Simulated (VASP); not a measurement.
Method: PBEsol GGA, VASP's PBE PAW potentials (set 64) (plane waves; VASP).

The input files of a VASP run:

### KPOINTS
```
K-points
0
Gamma
  7 7 7
0 0 0
```

### POSCAR
```
FeGe
1
    4.5600362768     0.0000000000    -0.0000000000
    0.0000000000     4.5600362768    -0.0000000000
   -0.0000000000     0.0000000000     4.5600362768
Fe Ge
4 4
Direct
  0.8623651564   0.6376348436   0.3623651564
  0.3623651564   0.8623651564   0.6376348436
  0.1376348436   0.1376348436   0.1376348436
  0.6376348436   0.3623651564   0.8623651564
  0.1576970121   0.3423029879   0.6576970121
  0.6576970121   0.1576970121   0.3423029879
  0.8423029879   0.8423029879   0.8423029879
  0.3423029879   0.6576970121   0.1576970121
```

INCAR:
```
SYSTEM = FeGe
PREC = Accurate
ENCUT = 500
EDIFF = 1E-6
NELM = 100
ALGO = Normal
LREAL = .FALSE.
LASPH = .TRUE.
ISMEAR = 1
SIGMA = 0.1
GGA = PS
LMAXMIX = 4
ISPIN = 2
MAGMOM = 1.1 1.1 1.1 1.1 -0.1 -0.1 -0.1 -0.1
LORBIT = 10
LWAVE = .FALSE.
LCHARG = .FALSE.
IBRION = 2
ISIF = 3
NSW = 40
EDIFFG = -0.02
PSTRESS = 50
```

POTCAR, in this order: Fe Ge_d (PBE.64 set). Program: vasp_std.

Question: Estimate the energy per atom (σ→0, without the pressure–volume term) and the band gap (on the k-mesh).

Answer: 
```json
{
 "energy per atom (σ→0)": "-7.128 eV/atom",
 "band gap (on the k-mesh)": "none (metal, semimetal or under 0.01 eV)"
}
```

### OSZICAR
```
...
DAV:  14    -0.570236145270E+02   -0.91754E-01   -0.14486E-01  7014   0.359E+00    0.333E-01
DAV:  15    -0.570240504099E+02   -0.43588E-03   -0.84614E-03  6152   0.551E-01    0.142E-01
DAV:  16    -0.570239958777E+02    0.54532E-04   -0.31745E-04  6742   0.144E-01    0.125E-01
DAV:  17    -0.570239340153E+02    0.61862E-04   -0.65269E-04  6886   0.217E-01    0.149E-01
DAV:  18    -0.570240251393E+02   -0.91124E-04   -0.10863E-04  6554   0.104E-01    0.568E-02
DAV:  19    -0.570240452733E+02   -0.20134E-04   -0.40606E-05  6318   0.484E-02    0.640E-03
DAV:  20    -0.570240450851E+02    0.18816E-06   -0.65544E-06  5612   0.171E-02
   1 F= -.54064913E+02 E0= -.54065121E+02  d E =-.540649E+02  mag=     4.0381
```

The compound is FeGe in the B20 structure. It was relaxed first under an external pressure of 5 GPa. With PSTRESS set, F and E0 in the last line of OSZICAR include the pressure–volume term, while the DAV lines give the energy without it.
